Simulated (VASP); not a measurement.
A slab of Si (6 atoms) lies on a slab of CeO$_{2}$ (9 atoms), which is strained to the upper slab's lattice; vacuum lies outside, and all atoms relax, but only along the normal, since the threefold symmetry of each placing holds them sideways. 3 lateral placings were started. The work of adhesion counts from the two slabs relaxed apart at the same lateral lattice, without surface reconstruction; bare or polar faces keep loose bonds or charge there, which raises it. Calculation: PBE GGA, VASP's PBE PAW potentials (set 64) (plane waves; VASP). Numerical set-up: PREC = Normal, LREAL = Auto, 450 eV cut-off, 7×7×1 Γ-centred mesh, first-order Methfessel-Paxton smearing of 0.10 eV, potentials O Ce Si.

The placing of lowest energy ends as:

```
CeO2Si2
1.0
    3.84030     0.00000     0.00000
   -1.92015     3.32579     0.00000
    0.00000     0.00000    32.06374
O Ce Si
6 3 6
Cartesian
  1.92015   1.10860   7.37778
  0.00000   2.21720  10.55476
  0.00000   0.00000   8.98754
  0.00000   0.00000  13.91250
  1.92015   1.10860  12.24150
  0.00000   2.21720  15.76732
  0.00000   2.21720   8.15634
  0.00000   0.00000  11.30429
  1.92015   1.10860  14.47225
  0.00000   0.00000  18.28493
  0.00000   2.21720  17.46425
  1.92015   1.10860  21.42988
  0.00000   0.00000  20.64967
  0.00000   2.21720  24.45035
  1.92015   1.10860  23.80284
```

Question: Give the work of adhesion of this placing, and how much the placing matters.

Answer: 2.22 J/m²; the other placings bind by up to 2.09 J/m² less. This is a chemically bonded contact.
| placing | work of adhesion (J/m²) | distance between the slabs (Å) | work function on the Si side (eV) | on the CeO2 side (eV) |
|---|---|---|---|---|
| 1 | 0.15 | 2.23 | 4.82 | 4.87 |
| 2 | 2.22 | 1.70 | 4.67 | 4.39 |
| 3 | 0.13 | 2.66 | 4.76 | 5.17 |

Runs of the series that failed, ran out of time, didn't relax or are held back are left out.

The run is not spin-polarised, so no magnetic state was tried.
